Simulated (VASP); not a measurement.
Set up this calculation in VASP 6.6.1, as the native input.

| Quantity | Value |
| --- | --- |
| Task | single point |
| Functional | PBE |
| Dispersion | D3(BJ) |
| Potentials or basis | VASP PAW PBE potentials, release 64 (Pb_d, Cl, Br) |
| Cutoff | 520 eV |
| k mesh | 6 × 6 × 1 |
| Occupations | gaussian, width 0.02 eV |
| Spin | no spin polarisation |
| Dipole correction | yes |
| Further INCAR settings | ALGO = Fast; EDIFF = 1e-06; NBANDS = 21 |

The structure of PbBrCl lies in POSCAR:

```
PbBrCl
1.0
    4.1807617670      0.0000000000      0.0000000000
   -2.0903808835      3.6206458974      0.0000000000
    0.0000000000      0.0000000000     32.0000000000
Pb Cl Br
1 1 1
Direct
    0.0000000000      0.0000000000      0.5021919184
    0.3333333333      0.6666666667      0.5547031124
    0.3333333333      0.6666666667      0.4431049691
```

The cell was built by a generator and needn't be a form met in nature.

The input as run:

INCAR

```
PREC = Accurate
ENCUT = 520
EDIFF = 1E-6
ISMEAR = 0
SIGMA = 0.02
LREAL = False
LASPH = True
NELM = 100
ALGO = Fast
ISIF = 2
LWAVE = False
LCHARG = True
LDIPOL = True
IDIPOL = 3
DIPOL = 0.5 0.5 0.500
GGA = PE
IVDW = 12
LELF = True
LVHAR = True
LVACPOTAV = True
NBANDS = 21
```

KPOINTS

```
Automatic mesh
0
Gamma
  6 6 1
```

Potentials or basis: VASP PAW PBE potentials, release 64 (Pb_d, Cl, Br).

The run is started by

```console
$ cat potpaw_PBE.64/Pb_d/POTCAR potpaw_PBE.64/Cl/POTCAR potpaw_PBE.64/Br/POTCAR > POTCAR
$ mpirun -np 1 vasp_std > vasp.out
```

It gave:

* Band gap on the k mesh: 3.28 eV, indirect (least direct gap 3.40 eV)
* Dispersion energy per atom: -0.168 eV
* Ionisation potential of the upper face: 7.53 eV

Caveat: spin-orbit coupling is left out, which as a rule narrows the gap of such compounds by several tenths of an eV.

Run time: 3.9 min on 1 thread of AMD EPYC 7R43 64-Core Processor (Zen 3), on a shared host, peak memory 0.54 GiB.
